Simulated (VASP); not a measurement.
# ReB2 (Fm-3m) in VASP: notebook, part 2 of 2

VASP 6.6.1. The steps go on from the part before.

### Step 3. Relaxation of cell and atoms, PBE (random cell by space group and Wyckoff sites (Fm-3m, No. 225))

Input file INCAR:

```
SYSTEM = ReB2
ALGO     = Normal         ! electronic algorithm
EDIFF    = 1E-6           ! SCF threshold, eV
EDIFFG   = -0.01          ! ionic threshold
ENCUT    = 600            ! plane-wave cutoff, eV
GGA      = PE             ! functional
IBRION   = 2              ! ionic algorithm
ISIF     = 3              ! what is computed and relaxed
ISMEAR   = 0              ! smearing method
LASPH    = .TRUE.         ! aspherical terms in the spheres
LCHARG   = .FALSE.        ! write CHGCAR
LREAL    = .FALSE.        ! projectors in reciprocal space
LWAVE    = .FALSE.        ! write WAVECAR
NELM     = 100            ! most SCF steps
NSW      = 100            ! ionic steps
PREC     = Accurate       ! precision mode
SIGMA    = 0.1            ! smearing width, eV
```

Input file KPOINTS:

```
k-points
0
G
  16 16 16
  0 0 0
```

Input file POSCAR:

```
ReB2
1.0
    0.0000000000      2.5352722586      2.5352722586
    2.5352722586      0.0000000000      2.5352722586
    2.5352722586      2.5352722586      0.0000000000
Re B
1 2
Direct
    0.5000000000      0.5000000000      0.5000000000
    0.2500000000      0.2500000000      0.2500000000
    0.7500000000      0.7500000000      0.7500000000
```

Potentials or basis: VASP PAW PBE potentials, release 64 (Re, B).

Command:

```bash
$ cat potpaw_PBE.64/Re/POTCAR potpaw_PBE.64/B/POTCAR > POTCAR
$ mpirun -np 1 vasp_std > vasp.out
```

OUTCAR:

```text
SYSTEM = ReB2
   EDIFF = 1E-6
   EDIFFG = -0.01
   ENCUT = 600
   GGA = PE
   IBRION = 2
   ISIF = 3
   ISMEAR = 0
   LASPH = .TRUE.
   LREAL = .FALSE.
   NELM = 100
   NSW = 100
   PREC = Accurate

 ion  position               nearest neighbor table
   1  0.500  0.500  0.500-   2 2.20   2 2.20   2 2.20   2 2.20   3 2.20   3 2.20   3 2.20   3 2.20

   2  0.250  0.250  0.250-   1 2.20   1 2.20   1 2.20   1 2.20
   3  0.750  0.750  0.750-   1 2.20   1 2.20   1 2.20   1 2.20

  LATTYP: Found a face centered cubic cell.
 ALAT       =     5.0705445172

  Lattice vectors:

 A1 = (   0.0000000000,   2.5352722586,   2.5352722586)
 A2 = (   2.5352722586,   0.0000000000,   2.5352722586)
 A3 = (   2.5352722586,   2.5352722586,   0.0000000000)

Analysis of symmetry for initial positions (statically):
=====================================================================
 Subroutine PRICEL returns:
 Original cell was already a primitive cell.

 Routine SETGRP: Setting up the symmetry group for a
 face centered cubic supercell.

 Subroutine GETGRP returns: Found 48 space group operations
 (whereof 48 operations were pure point group operations)
 out of a pool of 48 trial point group operations.

The static configuration has the point symmetry O_h .

Analysis of symmetry for dynamics (positions and initial velocities):
=====================================================================
 Subroutine PRICEL returns:
 Original cell was already a primitive cell.

 Routine SETGRP: Setting up the symmetry group for a
 face centered cubic supercell.

 Subroutine GETGRP returns: Found 48 space group operations
 (whereof 48 operations were pure point group operations)
 out of a pool of 48 trial point group operations.

The dynamic configuration has the point symmetry O_h .

 Subroutine INISYM returns: Found 48 space group operations
 (whereof 48 operations are pure point group operations),
 and found     1 'primitive' translations

----------------------------------------------------------------------------------------

                                     Primitive cell

  volume of cell :      32.5915

  direct lattice vectors                    reciprocal lattice vectors
     0.000000000  2.535272259  2.535272259    -0.197217478  0.197217478  0.197217478
     2.535272259  0.000000000  2.535272259     0.197217478 -0.197217478  0.197217478
     2.535272259  2.535272259  0.000000000     0.197217478  0.197217478 -0.197217478

  length of vectors
     3.585416412  3.585416412  3.585416412     0.341590691  0.341590691  0.341590691

  position of ions in fractional coordinates (direct lattice)
     0.500000000  0.500000000  0.500000000
     0.250000000  0.250000000  0.250000000
     0.750000000  0.750000000  0.750000000

  ion indices of the primitive-cell ions
   primitive index   ion index
                 1           1
                 2           2
                 3           3

----------------------------------------------------------------------------------------

 KPOINTS: k-points

Automatic generation of k-mesh.
 Grid dimensions read from file:
 generate k-points for:   16   16   16

[... 47 lines left out ...]
   total plane-waves  NPLWV =  27000
   dimension x,y,z NGX =    30 NGY =   30 NGZ =   30
   dimension x,y,z NGXF=    60 NGYF=   60 NGZF=   60
   ions per type =               1   2
   NGX,Y,Z   is equivalent  to a cutoff of  13.91, 13.91, 13.91 a.u.
   NGXF,Y,Z  is equivalent  to a cutoff of  27.82, 27.82, 27.82 a.u.
 SYSTEM =  ReB2
   PREC   = accura    normal or accurate (medium, high low for compatibility)
   ISTART =      0    job   : 0-new  1-cont  2-samecut
   ICHARG =      2    charge: 1-file 2-atom 10-const
   ISPIN  =      1    spin polarized calculation?
   LNONCOLLINEAR =      F non collinear calculations
   LSORBIT =      F    spin-orbit coupling
   LASPH  =      T    aspherical Exc in radial PAW
   ENCUT  =  600.0 eV  44.10 Ry    6.64 a.u.   7.16  7.16  7.16*2*pi/ulx,y,z
   NELM   =    100;   NELMIN=  2; NELMDL= -5     # of ELM steps
   EDIFF  = 0.1E-05   stopping-criterion for ELM
   LREAL  =      F    real-space projection
   EDIFFG = -.1E-01   stopping-criterion for IOM
   NSW    =    100    number of steps for IOM
   IBRION =      2    ionic relax: 0-MD 1-quasi-New 2-CG
   NFREE  =      1    steps in history (QN), initial steepest desc. (CG)
   ISIF   =      3    stress and relaxation
   ISYM   =      2    0-nonsym 1-usesym 2-fastsym
   POTIM  = 0.5000    time-step for ionic-motion
   TEBEG  =    0.0;   TEEND  =   0.0 temperature during run
   PSTRESS=    0.0 pullay stress
   NELECT =      13.0000    total number of electrons
   NUPDOWN=      -1.0000    fix difference up-down
   EMIN   =  10.00;   EMAX   =-10.00  energy-range for DOS
   EFERMI =   0.00;   METHOD = LEGACY
   ISMEAR =     0;   SIGMA  =   0.10  broadening in eV -4-tet -1-fermi 0-gaus
   EFERMI_NEDOS =   21; number of points for ismear=-14 and -15
   IALGO  =     38    algorithm
   IMIX   =      4    mixing-type and parameters
     AMIX     =   0.40;   BMIX     =  1.00
     AMIX_MAG =   1.60;   BMIX_MAG =  1.00
  volume/ion in A,a.u.               =      10.86        73.31
  Fermi-wavevector in a.u.,A,eV,Ry     =   1.205095  2.277300 19.759120  1.452254
  Thomas-Fermi vector in A             =   2.340801
   LORBIT       =      0    0 simple, 1 ext, 2 COOP (PROOUT), +10 PAW based schemes
   GGA     = PE    functional components
   LHFCALC =     F    Hartree Fock is set to
   AEXX    =    0.0000 exact exchange contribution
   IVDW    =     0    specifies the selected vdW correction
   LEPSILON=     F    determine dielectric tensor
   LRPA    =     F    only Hartree local field effects (RPA)
 conjugate gradient relaxation of ions
 non-spin polarized calculation
 Gauss-broadening in eV      SIGMA  =   0.10
  energy-cutoff  :      600.00
  volume of cell :       32.59
 maximum number of plane-waves:      1106
 NGX is ok and might be reduce to    30
   NGX = 15   NGY = 15   NGZ = 15

--------------------------------------- Ionic step        1  -------------------------------------------

 number of electron      13.0000001 magnetization

 Free energy of the ion-electron system (eV)
  ---------------------------------------------------
  ext. energy  EPLUGINS =         0.00000000
  ---------------------------------------------------
  free energy    TOTEN  =       -23.14513663 eV

  energy without entropy =      -23.13651266  energy(sigma->0) =      -23.14082464

------------------------ aborting loop because EDIFF is reached ----------------------------------------

  FORCE on cell =-STRESS in cart. coord.  units (eV):
  Direction    XX          YY          ZZ          XY          YZ          ZX
  --------------------------------------------------------------------------------------
  -------------------------------------------------------------------------------------
  Total        0.4261837      0.4261837      0.4261837      0.0000000     -0.0000000      0.0000000
  in kB       20.9509449     20.9509449     20.9509449      0.0000000     -0.0000000      0.0000000
  external PRESSURE =      20.9509449 kB  Pullay stress =       0.0000000 kB
[... 61 lines left out ...]
--------------------------------------- Ionic step        3  -------------------------------------------

 number of electron      13.0000001 magnetization

 Free energy of the ion-electron system (eV)
  ---------------------------------------------------
  ext. energy  EPLUGINS =         0.00000000
  ---------------------------------------------------
  free energy    TOTEN  =       -23.14690579 eV

  energy without entropy =      -23.13818960  energy(sigma->0) =      -23.14254770

 E-fermi :   6.0390     XC(G=0): -12.0783

 val. band max:        6.0271686848   @ k =   0.5000   0.1875   0.0625
 cond. band min:       6.0449920907   @ k =   0.4375   0.1875   0.0000
 fundamental gap:      0.0178234059
 Fermi energy:         6.0389709662

 k-point     1 :       0.0000    0.0000    0.0000
  band No.  band energies     occupation
      1      -6.2247      2.00000
      2       0.5377      2.00000
      3       0.5377      2.00000
      4       0.5377      2.00000
      5       5.2463      2.00000
      6       5.2463      2.00000
      7       6.3562      0.00001
      8      10.5658      0.00000
      9      10.5658      0.00000
     10      10.5658      0.00000
[... 287 lines left out ...]
 k-point    24 :      -0.0625    0.0625    0.0000
  band No.  band energies     occupation
      1      -6.0318      2.00000
      2       0.3075      2.00000
      3       0.6365      2.00000
      4       0.6648      2.00000
      5       4.9421      2.00000
      6       5.1983      2.00000
      7       6.7700      0.00000
      8      10.3632      0.00000
      9      10.5920      0.00000
     10      10.7681      0.00000

 [... further k-points ...]
[... 5 lines left out ...]
  --------------------------------------------------------------------------------------
  -------------------------------------------------------------------------------------
  Total        0.0035405      0.0035405      0.0035405      0.0000000     -0.0000000      0.0000000
  in kB        0.1725921      0.1725921      0.1725921      0.0000000     -0.0000000      0.0000000
  external PRESSURE =       0.1725921 kB  Pullay stress =       0.0000000 kB
[... 18 lines left out ...]
  FREE ENERGIE OF THE ION-ELECTRON SYSTEM (eV)
  ---------------------------------------------------
  free  energy   TOTEN  =       -23.1469057907 eV

  energy  without entropy=      -23.1381895998  energy(sigma->0) =      -23.14254770

 reached required accuracy - stopping structural energy minimisation
```

Run time: 75 s. Hardware: 1 thread of Intel Xeon 6975P-C (Granite Rapids), shared host; peak memory 0.23 GiB.

Results:

* Free energy: -23.1469 eV
* Relaxed volume: 10.96 Å³/atom
* Relaxed cell: a = 3.595 Å, b = 3.595 Å, c = 3.595 Å, α = 60.00°, β = 60.00°, γ = 60.00°
* Space group after relaxing (to 0.05 Å): Fm-3m (No. 225)
* Energy gained by relaxing: 0.6 meV/atom
* Ionic steps: 3
* Pressure after relaxing: 0.0 GPa
* Band gap on the k mesh: none (metal or under the smearing width)

The path:
| step | energy change (eV) | largest force (eV/Å) | pressure (GPa) | volume (Å³) |
| --- | --- | --- | --- | --- |
| 1 | 0.0000 | 0.0000 | 2.10 | 32.59 |
| 2 | 0.0019 | 0.0000 | -2.89 | 33.27 |
| 3 | -0.0018 | 0.0000 | 0.02 | 32.87 |

Final structure:
```
Re B
1.0
     0.00000    2.54237    2.54237
     2.54237    0.00000    2.54237
     2.54237    2.54237    0.00000
Re B
1 2
Direct
  0.50000 0.50000 0.50000
  0.25000 0.25000 0.25000
  0.75000 0.75000 0.75000
```

Levels at points of the mesh, in eV from the Fermi level:
```
           k point  band 2  band 3  band 4  band 5  band 6  band 7  band 8  band 9  band 10
(0.00, 0.00, 0.00)   -5.50   -5.50   -5.50   -0.79   -0.79    0.32    4.53    4.53     4.53
(0.50, 0.00, 0.00)   -7.32   -4.56   -4.56   -1.24   -0.10   -0.10    1.05    1.05     2.56
(0.50, 0.50, 0.00)   -7.26   -6.92   -2.23   -2.23   -1.29   -1.29    0.19    0.43     6.90
```

The run has no spin-orbit coupling, so splittings on Re are missing.

### Step 4. Single point, PBE

Input file INCAR:

```
ALGO     = Fast           # electronic algorithm
EDIFF    = 1E-6           # SCF threshold, eV
ENCUT    = 520            # plane-wave cutoff, eV
GGA      = PE             # functional
ISIF     = 2              # what is computed and relaxed
ISMEAR   = 0              # smearing method
LASPH    = True           # aspherical terms in the spheres
LCHARG   = False          # write CHGCAR
LREAL    = False          # projectors in reciprocal space
LWAVE    = False          # write WAVECAR
NBANDS   = 14             # bands
NELM     = 100            # most SCF steps
PREC     = Accurate       # precision mode
SIGMA    = 0.1            # smearing width, eV
```

Input file KPOINTS:

```
k-points
0
Gamma
  16 16 16
```

Input file POSCAR:

```
ReB2
1.0
    0.0000000000      2.5375797231      2.5375797231
    2.5375797231      0.0000000000      2.5375797231
    2.5375797231      2.5375797231      0.0000000000
Re B
1 2
Direct
    0.5000000000      0.5000000000      0.5000000000
    0.2500000000      0.2500000000      0.2500000000
    0.7500000000      0.7500000000      0.7500000000
```

Command:

```bash
$ cat potpaw_PBE.64/Re/POTCAR potpaw_PBE.64/B/POTCAR > POTCAR
$ mpirun -np 1 vasp_std > vasp.out
```

Wall time 38 s (1 thread of Intel Xeon 6975P-C (Granite Rapids), shared host); peak memory 0.2 GiB.

Results (log left out):

* Free energy: -23.1442 eV
* Pressure: 1.4 GPa
* Band gap on the k mesh: none (metal or under the smearing width)

Levels at points of the mesh, in eV from the Fermi level:
| k point | band 4 | band 5 | band 6 | band 7 | band 8 | band 9 |
| --- | --- | --- | --- | --- | --- | --- |
| (0.00, 0.00, 0.00) | -5.54 | -0.80 | -0.80 | 0.35 | 4.54 | 4.54 |
| (0.50, 0.00, 0.00) | -4.59 | -1.24 | -0.10 | -0.10 | 1.05 | 1.05 |
| (0.50, 0.50, 0.00) | -2.24 | -2.24 | -1.30 | -1.30 | 0.20 | 0.44 |

### Step 5. Summary

```tsv
task	cell	cutoff (eV)	gap on the mesh (eV)	pressure (GPa)
single point	random cell by space group and Wyckoff sites (Fm-3m, No. 225)	520	none	1.4
relaxation of cell and atoms	relaxed from: random cell by space group and Wyckoff sites (Fm-3m, No. 225)	600	none	0.0
single point	as given	520	none	1.4
```

Alike in all rows: level PBE; potentials or basis VASP PAW PBE potentials, release 64 (Re, B); no spin polarisation; k mesh 16 × 16 × 16; smearing gaussian 0.1 eV.

Absolute energies hang on the potentials; compare differences alone.
